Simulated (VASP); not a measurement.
Energy against volume of TlCl (CsCl type). All values below come from RPBE GGA, VASP's PBE PAW potentials (set 64) (plane waves; VASP). Numerical set-up: 520 eV cut-off, 7×7×7 Γ-centred mesh, Gaussian smearing of 0.050 eV, potentials Tl_d Cl.

```json
[
 {"V (Å³/atom)": "30.971", "E (eV/atom)": "-2.75139"},
 {"V (Å³/atom)": "31.960", "E (eV/atom)": "-2.75653"},
 {"V (Å³/atom)": "32.948", "E (eV/atom)": "-2.75836"},
 {"V (Å³/atom)": "33.937", "E (eV/atom)": "-2.75741"}
]
```

### Question
Fit these four points and predict the energy of the run at 34.925 Å³/atom.

### Answer
A cubic in V^(−2/3), the third-order Birch-Murnaghan form, passes through the four points with V0 = 33.08 Å³/atom and B0 = 15 GPa, and gives -2.7541 eV/atom there. The run gave -2.7542 eV/atom, -0.1 meV/atom from the fit; all five points give B0 = 15 GPa.

The compound is TlCl in the CsCl type structure. It was relaxed first, which changed the volume by +17 %.
